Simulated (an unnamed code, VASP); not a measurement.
# YP (zincblende type (invented)): VASP beside the unnamed code

Aim: how closely do two programs agree when they are given the same cell, functional and k mesh? The cell is generated by rule, not measured, and may not be a known phase. The cell is taken from a series of runs on this material, whose earlier steps may have relaxed, scaled, displaced or heated it; both programs get it as it stands.

Calculated with the unnamed code; plane waves, with VASP 6.6.1 beside it; PBEsol.

## (1) Starting point

Symmetry: F-43m, No. 216, cubic system. Conventional cell: a = 6.223 Å, b = 6.223 Å, c = 6.223 Å, α = 90.00°, β = 90.00°, γ = 90.00°. Nearest to Y lie 4 P at 2.69 Å. Nearest to P lie 4 Y at 2.69 Å. Farther neighbours are not listed.

Coordinates:

```xyz
2
Lattice="0.0000 3.1113 3.1113 3.1113 0.0000 3.1113 3.1113 3.1113 0.0000" Properties=species:S:1:pos:R:3 pbc="T T T"
Y     0.0000    0.0000    0.0000
P     1.5557    1.5557    1.5557
```

## (2) VASP: zone-centre phonons, PBEsol

Second derivatives magnify differences that forces hide, and they need a tight electronic threshold.

Lines of VASP's logs that name or quote its potential files are left out.

INCAR

```
SYSTEM = YP
PREC = Accurate
ENCUT = 500
EDIFF = 1E-08
NELM = 120
ISMEAR = 0
SIGMA = 0.01
LREAL = .FALSE.
ALGO = Normal
GGA = PS
NBANDS = 14
LASPH = .TRUE.
LORBIT = 11
LWAVE = .FALSE.
LCHARG = .FALSE.
ISIF = 2
IBRION = 8
LEPSILON = .TRUE.
GGA_COMPAT = .FALSE.
EFERMI = MIDGAP
KPAR = 2
```

POSCAR

```
YP
1.0
    0.0000000000      3.1113458380      3.1113458380
    3.1113458380      0.0000000000      3.1113458380
    3.1113458380      3.1113458380      0.0000000000
Y P
1 1
Direct
    0.0000000000      0.0000000000      0.0000000000
    0.2500000000      0.2500000000      0.2500000000
```

KPOINTS

```
Automatic mesh
0
Gamma
8 8 8
0 0 0
```

PAW data sets: Y_sv and P (PBE family, release 64).

On the command line:

```console
$ mpirun -np 2 vasp_std
```

Numbers of over 12 decimals in the logs are rounded to 6 here.

The log of the run:

```text
[banner, memory and clock lines left out]
running    2 mpi-ranks, on    1 nodes
 distrk:  each k-point on    1 cores,    2 groups
 distr:  one band on    1 cores,    1 groups

 POSCAR found type information on POSCAR Y P
 POSCAR found :  2 types and       2 ions
|                                                                             |
|               ----> ADVICE to this user running VASP <----                  |
|                                                                             |
|     You enforced a specific xc type in the INCAR file but a different       |
|     [... a line on the potential file left out ...]
|     I HOPE YOU KNOW WHAT YOU ARE DOING!                                     |
|                                                                             |

 LDA part: xc-table for (Slater+PW92), standard interpolation
 POSCAR, INCAR and KPOINTS ok, starting setup
 FFT: planning ... GRIDC
 FFT: planning ... GRID_SOFT
 FFT: planning ... GRID
 WAVECAR not read
 entering main loop
       N       E                     dE             d eps       ncg     rms          rms(c)
DAV:   1     0.467123014974E+02    0.46712E+02   -0.73134E+03   812   0.100E+03
DAV:   2    -0.127391769042E+02   -0.59451E+02   -0.54499E+02  1038   0.189E+02
DAV:   3    -0.161446157345E+02   -0.34054E+01   -0.33729E+01  1262   0.342E+01
DAV:   4    -0.162806377908E+02   -0.13602E+00   -0.13596E+00  1066   0.710E+00
DAV:   5    -0.162829701097E+02   -0.23323E-02   -0.23320E-02  1244   0.843E-01    0.268E+01
DAV:   6    -0.147148019692E+02    0.15682E+01   -0.31332E+00   950   0.879E+00    0.202E+01
DAV:   7    -0.146699996587E+02    0.44802E-01   -0.78544E-01  1226   0.472E+00    0.811E+00
DAV:   8    -0.146621825924E+02    0.78171E-02   -0.14764E-01   968   0.226E+00    0.316E-01
DAV:   9    -0.146591090750E+02    0.30735E-02   -0.14835E-02   926   0.723E-01    0.181E-01
DAV:  10    -0.146590529349E+02    0.56140E-04   -0.69781E-04  1050   0.224E-01    0.164E-01
DAV:  11    -0.146590754713E+02   -0.22536E-04   -0.18703E-04  1280   0.937E-02    0.590E-02
DAV:  12    -0.146590771845E+02   -0.17132E-05   -0.87112E-06  1064   0.270E-02    0.145E-02
DAV:  13    -0.146590788979E+02   -0.17134E-05   -0.27475E-06   992   0.121E-02    0.445E-03
DAV:  14    -0.146590790739E+02   -0.17604E-06   -0.34326E-07  1334   0.336E-03    0.268E-03
DAV:  15    -0.146590790047E+02    0.69297E-07   -0.78664E-08  1284   0.184E-03    0.122E-03
DAV:  16    -0.146590790020E+02    0.26287E-08   -0.41796E-09   562   0.514E-04
   1 F= -.14659079E+02 E0= -.14659079E+02  d E =0.000000E+00
 Linear response reoptimize wavefunctions to high precision
DAV:   1    -0.146590790107E+02   -0.86957E-08   -0.85304E-10   858   0.220E-04
DAV:   2    -0.146590790107E+02   -0.27740E-10   -0.20813E-10   472   0.929E-05
 Linear response G [H, r] |phi>, progress :
  Direction:   1
       N       E                     dE             d eps       ncg     rms
RMM:   1    -0.453733999506E+02   -0.45373E+02    0.15607E+03  1088   0.222E+02
RMM:   2    -0.509807660099E+02   -0.56074E+01   -0.54239E+01  1507   0.372E+01
RMM:   3    -0.524818457876E+02   -0.15011E+01   -0.72709E+00  1887   0.116E+01
RMM:   4    -0.526301840774E+02   -0.14834E+00   -0.14015E+00  1981   0.462E+00
RMM:   5    -0.526627962419E+02   -0.32612E-01   -0.26886E-01  2019   0.213E+00
RMM:   6    -0.526699834533E+02   -0.71872E-02   -0.57488E-02  1998   0.894E-01
RMM:   7    -0.526723280237E+02   -0.23446E-02   -0.17829E-02  2055   0.461E-01
RMM:   8    -0.526732324996E+02   -0.90448E-03   -0.72304E-03  2063   0.235E-01
RMM:   9    -0.526734987548E+02   -0.26626E-03   -0.34579E-03  2054   0.116E-01
RMM:  10    -0.526735748125E+02   -0.76058E-04   -0.21743E-03  2046   0.616E-02
RMM:  11    -0.526735885196E+02   -0.13707E-04   -0.59838E-04  2015   0.337E-02
RMM:  12    -0.526735944174E+02   -0.58978E-05   -0.40898E-05  1970   0.194E-02
RMM:  13    -0.526735965206E+02   -0.21031E-05    0.14768E-04  1960   0.113E-02
RMM:  14    -0.526735947367E+02    0.17839E-05    0.21612E-04  1885   0.634E-03
RMM:  15    -0.526735941900E+02    0.54665E-06    0.25303E-04  1822   0.388E-03
RMM:  16    -0.526735941146E+02    0.75462E-07    0.28056E-04  1695   0.254E-03
RMM:  17    -0.526735933468E+02    0.76773E-06    0.32876E-04  1544   0.172E-03
RMM:  18    -0.526735930716E+02    0.27523E-06    0.35799E-04  1397   0.126E-03
RMM:  19    -0.526735929706E+02    0.10097E-06    0.33920E-04  1311   0.975E-04
RMM:  20    -0.526735929097E+02    0.60932E-07    0.33753E-04  1242   0.795E-04
RMM:  21    -0.526735929451E+02   -0.35417E-07    0.32218E-04  1194   0.681E-04
RMM:  22    -0.526735927361E+02    0.20898E-06    0.30458E-04  1172   0.605E-04
RMM:  23    -0.526735932362E+02   -0.50009E-06    0.30504E-04  1142   0.557E-04
RMM:  24    -0.526735926025E+02    0.63369E-06    0.30049E-04  1093   0.526E-04
[...]
RMM:  15    -0.139744605951E+01    0.27798E-09   -0.90577E-07   933   0.530E-05
RMM:  16    -0.139744605927E+01    0.24303E-09   -0.94963E-07   868   0.485E-05
RMM:  17    -0.139744605642E+01    0.28410E-08   -0.40747E-07   779   0.466E-05
RMM:  18    -0.139744605630E+01    0.12449E-09   -0.18148E-07   706   0.462E-05
RMM:  19    -0.139744605641E+01   -0.11444E-09   -0.96103E-09   662   0.461E-05
 change of polarisation eV/A/(eV/A) component  3 :    -0.123     0.130     2.795
[...]
RMM:   9    -0.115488216280E+01   -0.15160E-03   -0.52490E-04  6381   0.150E-02    0.350E-03
RMM:  10    -0.115484683991E+01    0.35323E-04   -0.20110E-04  6646   0.716E-03    0.162E-03
RMM:  11    -0.115484661135E+01    0.22857E-06   -0.10760E-04  6572   0.277E-03    0.951E-04
RMM:  12    -0.115484024759E+01    0.63638E-05   -0.45853E-05  6499   0.162E-03    0.242E-04
RMM:  13    -0.115483977639E+01    0.47120E-06   -0.32627E-05  6576   0.720E-04    0.166E-04
RMM:  14    -0.115483958688E+01    0.18951E-06   -0.11590E-05  6492   0.372E-04    0.275E-05
RMM:  15    -0.115483937982E+01    0.20706E-06   -0.52865E-06  5726   0.162E-04    0.587E-06
 change of polarisation eV/A/(eV/A) component  2 :     0.015     2.111     0.022
 dielectric tensor                  component  2 :     0.045     7.342     0.066
 Linear response to external field, progress :
  Direction:   3
       N       E                     dE             d eps       ncg     rms          rms(c)
RMM:   1    -0.112545083603E+01   -0.11255E+01   -0.53818E+00  6304   0.638E+00
RMM:   2    -0.125067777074E+01   -0.12523E+00   -0.11905E-01  5569   0.134E+00    0.291E+00
RMM:   3    -0.109855753243E+01    0.15212E+00   -0.23886E-01  5536   0.217E+00    0.130E+00
RMM:   4    -0.112240493781E+01   -0.23847E-01   -0.14237E-01  5784   0.163E+00    0.336E-01
RMM:   5    -0.115105938814E+01   -0.28654E-01   -0.14318E-02  5772   0.515E-01    0.805E-02
RMM:   6    -0.115308479477E+01   -0.20254E-02   -0.53969E-03  6214   0.199E-01    0.436E-02
RMM:   7    -0.115474050246E+01   -0.16557E-02   -0.18500E-03  6093   0.884E-02    0.141E-02
RMM:   8    -0.115473219544E+01    0.83070E-05   -0.97705E-04  6501   0.371E-02    0.859E-03
RMM:   9    -0.115488336587E+01   -0.15117E-03   -0.54294E-04  6367   0.150E-02    0.349E-03
RMM:  10    -0.115484655760E+01    0.36808E-04   -0.19763E-04  6640   0.715E-03    0.164E-03
RMM:  11    -0.115484674087E+01   -0.18327E-06   -0.11172E-04  6556   0.277E-03    0.967E-04
RMM:  12    -0.115484047505E+01    0.62658E-05   -0.48894E-05  6503   0.162E-03    0.252E-04
RMM:  13    -0.115483969373E+01    0.78132E-06   -0.29140E-05  6568   0.721E-04    0.163E-04
RMM:  14    -0.115483952599E+01    0.16774E-06   -0.11209E-05  6502   0.372E-04    0.283E-05
RMM:  15    -0.115483931298E+01    0.21301E-06   -0.12744E-05  5730   0.162E-04    0.724E-06
 change of polarisation eV/A/(eV/A) component  3 :     0.013    -0.013     2.111
 dielectric tensor                  component  3 :     0.039    -0.041     7.342
 Linear response DOF=           2
 Linear response progress:
  Degree of freedom:   1/  2
       N       E                     dE             d eps       ncg     rms          rms(c)
RMM:   1    -0.296041552313E+00   -0.29604E+00    0.44605E+00  2951   0.134E+01
RMM:   2    -0.279160808541E+00    0.16881E-01   -0.20374E-01  4429   0.250E+00    0.403E-01
RMM:   3    -0.281096822830E+00   -0.19360E-02   -0.15039E-02  5096   0.703E-01    0.254E-01
RMM:   4    -0.281480070584E+00   -0.38325E-03   -0.16908E-03  6237   0.239E-01    0.594E-02
RMM:   5    -0.281562603978E+00   -0.82533E-04   -0.51093E-04  6667   0.108E-01    0.197E-02
RMM:   6    -0.281524117986E+00    0.38486E-04   -0.64809E-05  6713   0.458E-02    0.870E-03
RMM:   7    -0.281469619817E+00    0.54498E-04   -0.26571E-05  6818   0.219E-02    0.324E-03
RMM:   8    -0.281446376145E+00    0.23244E-04   -0.64988E-06  6811   0.972E-03    0.148E-03
RMM:   9    -0.281433287625E+00    0.13089E-04   -0.48537E-06  6803   0.590E-03    0.546E-04
RMM:  10    -0.281431534520E+00    0.17531E-05   -0.85889E-06  6887   0.307E-03    0.272E-04
RMM:  11    -0.281430338856E+00    0.11957E-05   -0.65641E-06  6888   0.206E-03    0.965E-05
RMM:  12    -0.281430573058E+00   -0.23420E-06   -0.46909E-06  6992   0.126E-03    0.148E-04
RMM:  13    -0.281429909681E+00    0.66338E-06   -0.32375E-06  6630   0.927E-04    0.369E-04
RMM:  14    -0.281431219408E+00   -0.13097E-05   -0.25041E-06  6267   0.665E-04    0.146E-04
[...]
RMM:  18    -0.281432567554E+00   -0.23732E-06   -0.61911E-07  6695   0.189E-04    0.185E-05
RMM:  19    -0.281432569464E+00   -0.19101E-08   -0.44884E-07  6856   0.140E-04    0.960E-06
RMM:  20    -0.281432568988E+00    0.47563E-09   -0.36465E-07  6091   0.106E-04    0.745E-06
RMM:  21    -0.281432508052E+00    0.60937E-07   -0.26813E-07  5960   0.854E-05    0.194E-05
RMM:  22    -0.281432503915E+00    0.41370E-08   -0.21822E-07  6184   0.653E-05    0.259E-05
RMM:  23    -0.281432498617E+00    0.52982E-08   -0.15904E-07  5017   0.508E-05    0.309E-05
RMM:  24    -0.281432505799E+00   -0.71819E-08   -0.12760E-07  4248   0.402E-05    0.335E-05
RMM:  25    -0.281432504518E+00    0.12805E-08   -0.90937E-08  3915   0.321E-05    0.361E-05
 first order change of Fermi-energy  -0.17437E+00
 force on displaced ion       1 direction 1 :  -6.717  -0.000  -0.000
 Born effective charge ion    1 direction 1 :   2.876   0.000   0.000
 Linear response progress:
  Degree of freedom:   2/  2
       N       E                     dE             d eps       ncg     rms          rms(c)
RMM:   1    -0.614328865618E-01   -0.61433E-01   -0.73429E-02  6575   0.129E+00
RMM:   2    -0.519983142665E-01    0.94346E-02   -0.49940E-03  5410   0.357E-01    0.466E-01
RMM:   3    -0.523462998524E-01   -0.34799E-03   -0.83869E-04  5187   0.141E-01    0.253E-01
RMM:   4    -0.529064893431E-01   -0.56019E-03   -0.38814E-04  5106   0.944E-02    0.380E-02
RMM:   5    -0.528344084555E-01    0.72081E-04   -0.67689E-05  5701   0.323E-02    0.898E-03
RMM:   6    -0.528499978942E-01   -0.15589E-04   -0.10734E-05  6196   0.112E-02    0.588E-03
RMM:   7    -0.528549537642E-01   -0.49559E-05   -0.17070E-06  6079   0.514E-03    0.225E-03
RMM:   8    -0.528575320585E-01   -0.25783E-05   -0.25807E-07  6324   0.202E-03    0.545E-04
RMM:   9    -0.528587120293E-01   -0.11800E-05    0.17205E-06  6276   0.917E-04    0.163E-04
RMM:  10    -0.528588995217E-01   -0.18749E-06   -0.49891E-07  6560   0.397E-04    0.390E-05
RMM:  11    -0.528587872986E-01    0.11222E-06    0.15464E-06  6530   0.164E-04    0.194E-05
RMM:  12    -0.528587378810E-01    0.49418E-07   -0.25399E-07  6555   0.797E-05    0.164E-05
RMM:  13    -0.528587463141E-01   -0.84331E-08    0.28876E-08  6466   0.349E-05    0.548E-06
 first order change of Fermi-energy   0.17446E+00
 force on displaced ion       2 direction 1 :  -6.719  -0.000  -0.000
 Born effective charge ion    2 direction 1 :  -2.876   0.000   0.000
 Born effective charges drift removed
 Linear response finished
```

From OUTCAR (step 2):

```text
ion  position               nearest neighbor table
   1  0.000  0.000  0.000-   2 2.69   2 2.69   2 2.69   2 2.69
   2  0.250  0.250  0.250-   1 2.69   1 2.69   1 2.69   1 2.69

  LATTYP: Found a face centered cubic cell.
 ALAT       =     6.2226916760

 Subroutine GETGRP returns: Found 24 space group operations
 (whereof 24 operations were pure point group operations)

The static configuration has the point symmetry T_d .

 Found     29 irreducible k-points:

   k-points           NKPTS =     29   k-points in BZ     NKDIM =     29   number of bands    NBANDS=     14

   dimension x,y,z NGX =    32 NGY =   32 NGZ =   32
   dimension x,y,z NGXF=    64 NGYF=   64 NGZF=   64

   ENCUT  =  500.0 eV  36.75 Ry    6.06 a.u.   8.02  8.02  8.02*2*pi/ulx,y,z

   NELECT =      16.0000    total number of electrons

 k-points in reciprocal lattice and weights: Automatic mesh
   0.00000000  0.00000000  0.00000000       0.002
   0.12500000  0.00000000  0.00000000       0.016
   0.25000000  0.00000000  0.00000000       0.016
   0.37500000  0.00000000  0.00000000       0.016
   0.50000000  0.00000000  0.00000000       0.008
   0.12500000  0.12500000  0.00000000       0.012
   0.25000000  0.12500000  0.00000000       0.047
   0.37500000  0.12500000  0.00000000       0.047
   0.50000000  0.12500000  0.00000000       0.047
[...]
-0.37500000  0.50000000  0.12500000       0.023
  -0.25000000  0.50000000  0.25000000       0.012

 average (electrostatic) potential at core
       1 -37.7951       2 -84.4446

  Total        0.0088799      0.0088799      0.0088799      0.0000000     -0.0000000      0.0000000
  in kB        0.2361803      0.2361803      0.2361803      0.0000000     -0.0000000      0.0000000
  external PRESSURE =       0.2361803 kB  Pullay stress =       0.0000000 kB

  energy-cutoff  :      500.00
  volume of cell :       60.24
      direct lattice vectors                 reciprocal lattice vectors
     0.000000000  3.111345838  3.111345838    -0.160702161  0.160702161  0.160702161
     3.111345838  0.000000000  3.111345838     0.160702161 -0.160702161  0.160702161
     3.111345838  3.111345838  0.000000000     0.160702161  0.160702161 -0.160702161

 POSITION                                       TOTAL-FORCE (eV/Angst)
 -----------------------------------------------------------------------------------
      0.00000      0.00000      0.00000         0.000000     -0.000000     -0.000000
      1.55567      1.55567      1.55567        -0.000000      0.000000      0.000000
 -----------------------------------------------------------------------------------
    total drift:                                0.000000      0.000000      0.000000

 MACROSCOPIC STATIC DIELECTRIC TENSOR (including local field effects in DFT)
 ------------------------------------------------------
           7.342208     0.000000     0.000000
           0.000000     7.342208     0.000000
          -0.000000     0.000000     7.342208
 ------------------------------------------------------

 PIEZOELECTRIC TENSOR (including local field effects)  for field in x, y, z        (C/m^2)
          XX          YY          ZZ          XY          YZ          ZX
  --------------------------------------------------------------------------------
  x     0.00000     0.00000     0.00000     0.00000    -0.63182     0.00000
  y    -0.00000     0.00000     0.00000     0.00000     0.00000    -0.63182
  z     0.00000    -0.00000     0.00000    -0.63182     0.00000     0.00000

 BORN EFFECTIVE CHARGES (including local field effects) (in |e|, cummulative output)
 ---------------------------------------------------------------------------------
 ion    1
    1     2.87467     0.00000     0.00000
    2     0.00000     2.87467     0.00000
    3    -0.00000    -0.00000     2.87467
 ion    2
    1    -2.87467    -0.00000    -0.00000
    2     0.00000    -2.87467     0.00000
    3     0.00000     0.00000    -2.87467

 Eigenvectors and eigenvalues of the dynamical matrix
 ----------------------------------------------------

   1 f  =    8.454555 THz    53.121536 2PiTHz  282.013601 cm-1    34.965214 meV
             X         Y         Z           dx          dy          dz
      0.000000  0.000000  0.000000     0.000000    0.508262    0.000000
      1.555673  1.555673  1.555673     0.000000   -0.861203    0.000000

   2 f  =    8.454555 THz    53.121536 2PiTHz  282.013601 cm-1    34.965214 meV
             X         Y         Z           dx          dy          dz
      0.000000  0.000000  0.000000    -0.508262    0.000000    0.000000
      1.555673  1.555673  1.555673     0.861203    0.000000    0.000000

   3 f  =    8.454555 THz    53.121536 2PiTHz  282.013601 cm-1    34.965214 meV
             X         Y         Z           dx          dy          dz
      0.000000  0.000000  0.000000     0.000000    0.000000   -0.508262
      1.555673  1.555673  1.555673     0.000000    0.000000    0.861203

   4 f/i=    0.000435 THz     0.002731 2PiTHz    0.014498 cm-1     0.001798 meV
             X         Y         Z           dx          dy          dz
      0.000000  0.000000  0.000000     0.861203    0.000000    0.000000
      1.555673  1.555673  1.555673     0.508262    0.000000    0.000000

   5 f/i=    0.000435 THz     0.002731 2PiTHz    0.014498 cm-1     0.001798 meV
             X         Y         Z           dx          dy          dz
      0.000000  0.000000  0.000000     0.000000   -0.861203    0.000000
      1.555673  1.555673  1.555673     0.000000   -0.508262    0.000000

   6 f/i=    0.000435 THz     0.002731 2PiTHz    0.014498 cm-1     0.001798 meV
             X         Y         Z           dx          dy          dz
      0.000000  0.000000  0.000000     0.000000    0.000000    0.861203
      1.555673  1.555673  1.555673     0.000000    0.000000    0.508262

 MACROSCOPIC STATIC DIELECTRIC TENSOR IONIC CONTRIBUTION
 ------------------------------------------------------
           3.695138     0.000000    -0.000000
           0.000000     3.695138    -0.000000
          -0.000000    -0.000000     3.695138
 ------------------------------------------------------

 ELASTIC MODULI CONTR FROM IONIC RELAXATION (kBar)
 Direction    XX          YY          ZZ          XY          YZ          ZX
 --------------------------------------------------------------------------------
 XX          -0.0000     -0.0000     -0.0000      0.0000      0.0000      0.0000
 YY          -0.0000     -0.0000     -0.0000      0.0000      0.0000     -0.0000
 ZZ          -0.0000     -0.0000     -0.0000      0.0000      0.0000      0.0000
 XY           0.0000      0.0000      0.0000   -319.8893      0.0000      0.0000
 YZ           0.0000      0.0000      0.0000      0.0000   -319.8893      0.0000
 ZX           0.0000     -0.0000      0.0000      0.0000      0.0000   -319.8893
 --------------------------------------------------------------------------------

 PIEZOELECTRIC TENSOR IONIC CONTR  for field in x, y, z        (C/m^2)
          XX          YY          ZZ          XY          YZ          ZX
  --------------------------------------------------------------------------------
  x    -0.00000    -0.00000    -0.00000     0.00000     1.02303     0.00000
  y    -0.00000     0.00000    -0.00000     0.00000     0.00000     1.02303
  z    -0.00000    -0.00000    -0.00000     1.02303    -0.00000    -0.00000
```

The gap is read on the k-mesh alone, so it is an upper bound where the band edges lie off the mesh. Energies printed during the response cycles are not total energies of the cell. The dielectric response converges more slowly with the mesh than energies do, so tensor and charges may still move on a finer one. The PAW data sets were made with PBE, which is usual practice but a small mismatch for other functionals.

(Continued in part 2 of 2.)

[Lines on the potential files, build, host, timing and source positions are cut from VASP's logs without a mark.]

[Logs are printed without paths, hosts, clocks, repeated set-up lines and the standing remarks that a program may print on its own settings, such as how far it seeks lower states.]

[Hosts, paths, dates, database ids (printed as entryN), source tags and the programs' standing remarks are cut or masked in the printed files.]

[VASP runs that did not converge can be left out without a line of their own.]
